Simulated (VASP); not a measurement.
Given:

```yaml
crystal:
  lattice:
    - [2.72794, 0.00000, 0.00000]
    - [0.00000, 2.72794, 0.00000]
    - [0.00000, 0.00000, 3.75704]
  atoms:
    - { symbol: Fe, position: [0.00000, 0.00000, 0.00000], spin: 2.9 }
    - { symbol: Pt, position: [0.50000, 0.50000, 0.50000], spin: 0.3 }
```

All values below come from PBE GGA, VASP's PBE PAW potentials (set 64) (plane waves; VASP). Numerical set-up: 480 eV cut-off, 12×12×10 Γ-centred mesh, first-order Methfessel-Paxton smearing of 0.10 eV, potentials Fe Pt.

Each row applies one change to this cell, which was relaxed at other settings and keeps the small stress of the first row; at a fixed cut-off the stress holds a Pulay part, so it need not integrate to ΔE exactly. Stress is in GPa, positive when the cell is compressed.

| change | ΔE (meV/atom) | σxx | σyy | σzz | largest shear component, with its sign (GPa) | largest force (eV/Å) | moment (μB) |
|---|---|---|---|---|---|---|---|
| none | 0.0 | 0.39 | 0.39 | 0.12 | 0.00 | 0.000 | 3.30 |
| biaxial strain of -3.0 % in the xy plane | 39.5 | 16.30 | 16.30 | 11.31 | 0.00 | 0.000 | 3.12 |
| isotropic strain of -2.0 % | 35.8 | 14.38 | 14.38 | 14.82 | 0.00 | 0.000 | 3.17 |
| biaxial strain of -2.0 % in the yz plane | 19.3 | 5.63 | 12.44 | 10.34 | 0.00 | 0.000 | 3.24 |
| isotropic strain of +0.5 % | 1.4 | -2.38 | -2.38 | -2.67 | 0.00 | 0.000 | 3.34 |
| isotropic strain of -0.5 % | 2.4 | 3.45 | 3.45 | 3.30 | 0.00 | 0.000 | 3.27 |

Failed runs are left out, and for metals the shear rows, which the mesh's noise covers.

The compound is FePt in the L1_0 structure. The spin order is the one that the start imposed; others were not tried in this run.
